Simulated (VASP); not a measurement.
Method: HSE06 screened hybrid, VASP's PBE PAW potentials (set 64) (plane waves; VASP 6.6.1).

A VASP calculation is set up with these files.

**KPOINTS_OPT**
```
named points and PBE's band edges
7
Reciprocal
  0.000000   0.000000   0.000000 1 ! GAMMA
  0.000000   0.000000   0.500000 1 ! A
  0.333330   0.333330   0.000000 1 ! K
  0.333330   0.333330   0.500000 1 ! H
  0.500000   0.000000   0.000000 1 ! M
  0.500000   0.000000   0.500000 1 ! L
  0.000000   0.000000   0.444440 1 ! near an edge
```

File KPOINTS:
```
Automatic mesh
0
Gamma
4 4 4
0 0 0
```

INCAR:
```
GGA = PE
ALGO = Normal   ! blocked Davidson
HFSCREEN = 0.2   ! 1/Angstrom
ISYM = 3
EDIFF = 1E-6   ! SCF stop (eV)
LHFCALC = .True.
LREAL = .False.
ENCUT = 400
SYSTEM = BaGaSnH
LASPH = .True.   ! aspherical one-centre terms
LWAVE = .False.
PREC = Accurate
ISIF = 2   ! forces and stress, cell fixed
LMAXMIX = 4   ! l cut-off of mixed one-centre charges
SIGMA = 0.05
LCHARG = .False.
AEXX = 0.25
PRECFOCK = Fast
NELM = 60
ISMEAR = 0   ! Gaussian
```

File POSCAR:
```
BaGaSnH
1.0
  4.6049915850   0.0000000000   0.0000000000
 -2.3024957925   3.9880401608   0.0000000000
  0.0000000000   0.0000000000   5.3814561784
Ba Ga Sn H
1 1 1 1
Cartesian
 -0.0000023025   2.6586947699   0.0005450893
  4.6049915850   0.0000000000   2.2238811690
  2.3024980950   1.3293453909   2.9159198355
  2.3024957925   3.9880401608   0.4762797195
```

POTCAR, in this order: Ba_sv Ga_d Sn_d H (PBE.64 set). Program: vasp_std. Read from the step before: WAVECAR.

The resulting files:

**OSZICAR**
```
       N       E                     dE             d eps       ncg     rms          rms(c)
DAV:   1    -0.157774850752E+02   -0.15777E+02   -0.10660E+00   704   0.142E+01    0.931E-01
DAV:   2    -0.157819456676E+02   -0.44606E-02   -0.99217E-02   763   0.331E+00    0.636E-01
DAV:   3    -0.157801203828E+02    0.18253E-02   -0.13012E-02   845   0.122E+00    0.386E-01
DAV:   4    -0.157798595882E+02    0.26079E-03   -0.17444E-03   768   0.332E-01    0.235E-01
DAV:   5    -0.157798248973E+02    0.34691E-04   -0.33872E-04   882   0.107E-01    0.145E-01
DAV:   6    -0.157798242413E+02    0.65606E-06   -0.71588E-05   783   0.588E-02    0.886E-02
DAV:   7    -0.157798258678E+02   -0.16265E-05   -0.14330E-05   792   0.296E-02    0.540E-02
DAV:   8    -0.157798268157E+02   -0.94799E-06   -0.27558E-06   663   0.135E-02
   1 F= -.15779827E+02 E0= -.15779827E+02  d E =-.146116E-14
       N       E                     dE             ncg
```

**OUTCAR**
```
------------------------ aborting loop because EDIFF is reached ----------------------------------------
  FORCE on cell =-STRESS in cart. coord.  units (eV):
  Direction    XX          YY          ZZ          XY          YZ          ZX
  --------------------------------------------------------------------------------------
  Total       -0.6197226     -0.6197227     -0.6549809     -0.0000000      0.0000000      0.0000000
  in kB      -10.0466140    -10.0466164    -10.6182028     -0.0000000      0.0000000      0.0000000
  external PRESSURE =     -10.2371444 kB  Pullay stress =       0.0000000 kB
  volume of cell :       98.83
      direct lattice vectors                 reciprocal lattice vectors
     4.604991585  0.000000000  0.000000000     0.217155663  0.125374866  0.000000000
    -2.302495792  3.988040161  0.000000000     0.000000000  0.250749732  0.000000000
     0.000000000  0.000000000  5.381456178     0.000000000  0.000000000  0.185823310
  FREE ENERGIE OF THE ION-ELECTRON SYSTEM (eV)
  ---------------------------------------------------
  free  energy   TOTEN  =       -15.7798268157 eV

  energy  without entropy=      -15.7798268157  energy(sigma->0) =      -15.77982682

  exchange ACFDT corr.  =         0.00000000  see jH, gK, PRB 81, 115126
```
(Selected blocks of OUTCAR.)

The structure comes from a computed database's BaGaSnH entry (P3m1); how it stands against other phases isn't given here. It was relaxed first.
